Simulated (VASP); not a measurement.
# LuCd3 (Pm-3m) in VASP: single point with PBE+D4

Aim: the single point of LuCd3 with PBE+D4.

Program: VASP 6.6.1. These are calculated values, not measurements. Logs are shortened: lines on timing, memory, paths and dates and some standing lists are left out, and cuts for length are marked.

## (1) The cell of the first run

It takes space group Pm-3m (No. 221, cubic). The conventional cell has a = 4.545 Å, b = 4.545 Å, c = 4.545 Å, α = 90.00°, β = 90.00°, γ = 90.00°. Lu (site symmetry m-3m) has 12 Cd at 3.21 Å within 4.2 Å. Within 4.2 Å of Cd (site symmetry 4/mmm) lie 4 Lu at 3.21 Å and 8 Cd at 3.21 Å.

## (2) Single point, PBE+D4, non-collinear spin, zero start, spin-orbit coupling

File INCAR:

```
ALGO = Normal
EDIFF = 1E-6
ENCUT = 600
GGA = PE
GGA_COMPAT = F
ISIF = 2
ISMEAR = 0
IVDW = 13
KPAR = 4
LASPH = T
LCHARG = T
LORBIT = 11
LORBMOM = T
LREAL = F
LSORBIT = T
LVHAR = T
LWAVE = F
MAGMOM = 0 0 0 0 0 0 0 0 0 0 0 0
NBANDS = 75
NELM = 200
PREC = Accurate
SIGMA = 0.05
```

File KPOINTS:

```
k-points
0
Gamma
  8 8 8
```

File POSCAR:

```
LuCd3
1.0
    4.5454754619      0.0000000000      0.0000000000
    0.0000000000      4.5454754619      0.0000000000
    0.0000000000      0.0000000000      4.5454754619
Lu Cd
1 3
Direct
    0.0000000000      0.0000000000      0.0000000000
    0.0000000000      0.5000000000      0.5000000000
    0.5000000000      0.5000000000      0.0000000000
    0.5000000000      0.0000000000      0.5000000000
```

Potentials or basis: VASP PAW PBE potentials, release 64 (Lu, Cd).

Run with:

```console
> cat potpaw_PBE.64/Lu/POTCAR potpaw_PBE.64/Cd/POTCAR > POTCAR
> mpirun -np 4 vasp_ncl > vasp.out
```

OUTCAR:

```text
EDIFF = 1E-6
   ENCUT = 600
   GGA = PE
   ISIF = 2
   ISMEAR = 0
   IVDW = 13
   LASPH = T
   LORBIT = 11
   LREAL = F
   LSORBIT = T
   NELM = 200
   PREC = Accurate

 ion  position               nearest neighbor table
   1  0.000  0.000  0.000-   2 3.21   3 3.21   4 3.21   2 3.21   4 3.21   2 3.21   3 3.21   2 3.21
                             3 3.21   4 3.21   4 3.21   3 3.21
   2  0.000  0.500  0.500-   1 3.21   3 3.21   4 3.21   1 3.21   3 3.21   1 3.21   4 3.21   1 3.21
                             3 3.21   4 3.21   3 3.21   4 3.21
   3  0.500  0.500  0.000-   1 3.21   2 3.21   4 3.21   2 3.21   4 3.21   1 3.21   4 3.21   4 3.21
                             1 3.21   2 3.21   2 3.21   1 3.21
   4  0.500  0.000  0.500-   1 3.21   2 3.21   3 3.21   1 3.21   3 3.21   2 3.21   3 3.21   3 3.21
                             1 3.21   2 3.21   1 3.21   2 3.21

  LATTYP: Found a simple cubic cell.
 ALAT       =     4.5454754619

  Lattice vectors:

 A1 = (   4.5454754619,   0.0000000000,   0.0000000000)
 A2 = (   0.0000000000,   4.5454754619,   0.0000000000)
 A3 = (   0.0000000000,   0.0000000000,   4.5454754619)

Analysis of symmetry for initial positions (statically):
=====================================================================
 Subroutine PRICEL returns:
 Original cell was already a primitive cell.

 Routine SETGRP: Setting up the symmetry group for a
 simple cubic supercell.

 Subroutine GETGRP returns: Found 48 space group operations
 (whereof 48 operations were pure point group operations)
 out of a pool of 48 trial point group operations.

The static configuration has the point symmetry O_h .

Analysis of symmetry for dynamics (positions and initial velocities):
=====================================================================
 Subroutine PRICEL returns:
 Original cell was already a primitive cell.

 Routine SETGRP: Setting up the symmetry group for a
 simple cubic supercell.

 Subroutine GETGRP returns: Found 48 space group operations
 (whereof 48 operations were pure point group operations)
 out of a pool of 48 trial point group operations.

The dynamic configuration has the point symmetry O_h .

Analysis of structural, dynamic, and magnetic symmetry:
=====================================================================
[... 2033 lines left out ...]
  ---------------------------------------------------
  free  energy   TOTEN  =        -9.6722455043 eV

  energy  without entropy=       -9.6674730122  energy(sigma->0) =       -9.66985926

 orbital moment (x)

 # of ion     p       d       f       tot
 ------------------------------------------------
  1         0.000   0.000   0.000   0.000
  2         0.000  -0.000   0.000  -0.000
  3         0.000   0.000   0.000   0.000
  4         0.000   0.000   0.000   0.000
 ------------------------------------------------
            0.000   0.000   0.000   0.000

 orbital moment (y)

 # of ion     p       d       f       tot
 ------------------------------------------------
  1         0.000   0.000  -0.000  -0.000
  2         0.000   0.000   0.000   0.000
  3         0.000   0.000   0.000   0.000
  4         0.000   0.000   0.000   0.000
 ------------------------------------------------
            0.000   0.000  -0.000   0.000

 orbital moment (z)

 # of ion     p       d       f       tot
 ------------------------------------------------
  1         0.000   0.000  -0.000   0.000
  2         0.000   0.000   0.000   0.000
  3         0.000   0.000   0.000   0.000
  4         0.000  -0.000   0.000  -0.000
 ------------------------------------------------
            0.000   0.000  -0.000   0.000

 Spin-Orbit-Coupling matrix elements

 Ion:    1  E_soc:     -1.4092113
 l=   1
     0.0000000    -0.2264292    -0.2264292
    -0.2264292     0.0000000    -0.2264292
    -0.2264292    -0.2264292     0.0000000
 l=   2
     0.0000000    -0.0005448     0.0000000    -0.0005448    -0.0023610
    -0.0005448     0.0000000    -0.0017708    -0.0005448    -0.0005903
     0.0000000    -0.0017708     0.0000000    -0.0017708     0.0000000
    -0.0005448    -0.0005448    -0.0017708     0.0000000    -0.0005903
    -0.0023610    -0.0005903     0.0000000    -0.0005903     0.0000000
 l=   3
     0.0000000    -0.0005991     0.0000000     0.0000000     0.0000000    -0.0005912    -0.0035313
    -0.0005991     0.0000000    -0.0009985     0.0000000    -0.0009985    -0.0015976    -0.0005991
     0.0000000    -0.0009985     0.0000000    -0.0023413    -0.0004045    -0.0010033     0.0000000
     0.0000000     0.0000000    -0.0023413     0.0000000    -0.0023413     0.0000000     0.0000000
[... 49 lines left out ...]
 l=   2
     0.0000000    -0.0013888     0.0000000    -0.0014591    -0.0057550
    -0.0013888     0.0000000    -0.0043070    -0.0014591    -0.0014479
     0.0000000    -0.0043070     0.0000000    -0.0043671     0.0000000
    -0.0014591    -0.0014591    -0.0043671     0.0000000    -0.0014557
    -0.0057550    -0.0014479     0.0000000    -0.0014557     0.0000000
 l=   3
     0.0000000     0.0000000     0.0000000     0.0000000     0.0000000     0.0000000     0.0000000
     0.0000000     0.0000000     0.0000000     0.0000000     0.0000000     0.0000000     0.0000000
     0.0000000     0.0000000     0.0000000     0.0000000     0.0000000     0.0000000     0.0000000
     0.0000000     0.0000000     0.0000000     0.0000000     0.0000000     0.0000000     0.0000000
     0.0000000     0.0000000     0.0000000     0.0000000     0.0000000     0.0000000     0.0000000
     0.0000000     0.0000000     0.0000000     0.0000000     0.0000000     0.0000000     0.0000000
     0.0000000     0.0000000     0.0000000     0.0000000     0.0000000     0.0000000     0.0000000

 total charge

# of ion       s       p       d       f       tot
--------------------------------------------------
    1        2.247   6.064   0.757  13.966  23.034
    2        0.567   0.307   9.466   0.000  10.340
    3        0.567   0.307   9.466   0.000  10.340
    4        0.567   0.307   9.466   0.000  10.340
--------------------------------------------------
tot          3.947   6.984  29.157  13.966  54.054

 magnetization (x)

# of ion       s       p       d       f       tot
--------------------------------------------------
    1        0.000   0.000  -0.000   0.000   0.000
    2        0.000   0.000  -0.000   0.000   0.000
    3       -0.000   0.000   0.000   0.000   0.000
    4       -0.000   0.000  -0.000   0.000  -0.000
--------------------------------------------------
tot          0.000   0.000  -0.000   0.000  -0.000

 magnetization (y)

# of ion       s       p       d       f       tot
--------------------------------------------------
    1       -0.000   0.000   0.000   0.000  -0.000
    2        0.000   0.000   0.000   0.000   0.000
    3       -0.000   0.000   0.000   0.000  -0.000
    4       -0.000   0.000  -0.000   0.000  -0.000
--------------------------------------------------
tot         -0.000   0.000   0.000   0.000  -0.000

 magnetization (z)

# of ion       s       p       d       f       tot
--------------------------------------------------
    1        0.000   0.000  -0.000   0.000  -0.000
    2        0.000   0.000   0.000   0.000   0.000
    3       -0.000   0.000  -0.000   0.000  -0.000
    4       -0.000   0.000   0.000   0.000   0.000
--------------------------------------------------
tot         -0.000   0.000  -0.000   0.000  -0.000
```

OSZICAR:

```text
N       E                     dE             d eps       ncg     rms          rms(c)
DAV:   1     0.658707443721E+03    0.65871E+03   -0.28641E+04  8506   0.518E+03
DAV:   2     0.955756170011E+02   -0.56313E+03   -0.52776E+03  6941   0.938E+02
DAV:   3     0.614878097153E+00   -0.94961E+02   -0.91532E+02  5541   0.240E+02
DAV:   4    -0.809564909735E+01   -0.87105E+01   -0.85545E+01  6832   0.644E+01
DAV:   5    -0.868239115202E+01   -0.58674E+00   -0.58068E+00  8264   0.119E+01    0.658E+00
DAV:   6    -0.835956347911E+01    0.32283E+00   -0.10772E+00  6635   0.859E+00    0.488E+00
DAV:   7    -0.833532055494E+01    0.24243E-01   -0.13300E-01  6440   0.293E+00    0.231E+00
DAV:   8    -0.832837419645E+01    0.69464E-02   -0.26406E-02  7286   0.138E+00    0.372E-01
DAV:   9    -0.832842635307E+01   -0.52157E-04   -0.16717E-03  7472   0.393E-01    0.107E-01
DAV:  10    -0.832853990421E+01   -0.11355E-03   -0.51019E-04  7937   0.287E-01    0.659E-02
DAV:  11    -0.832858515894E+01   -0.45255E-04   -0.14461E-04  7345   0.131E-01    0.200E-02
DAV:  12    -0.832858744834E+01   -0.22894E-05   -0.21238E-05  6515   0.286E-02    0.765E-03
DAV:  13    -0.832858678723E+01    0.66110E-06   -0.11484E-06  4665   0.125E-02
   1 F= -.96722455E+01 E0= -.96698593E+01  d E =-.477249E-02  mag=    -0.0000    -0.0000     0.0000
```

Wall time 2.4 min (4 MPI ranks of Intel Xeon Platinum 8375C at 2.90GHz (Ice Lake), shared host); peak memory 0.71 GiB.

What came out:

```
Free energy                                           : -9.6722 eV
Pressure                                              : -2.2 GPa
Net moment                                            : 0.00 μB per cell
Valence electrons inside the program's atomic spheres : Lu 23.03; Cd 10.34
Dispersion energy per atom                            : -0.336 eV
```

Moments on the atoms (μB; x, y, z):
```
Lu  0.00 0.00 0.00
Cd  0.00 0.00 0.00
Cd  0.00 0.00 0.00
Cd  0.00 0.00 0.00
```
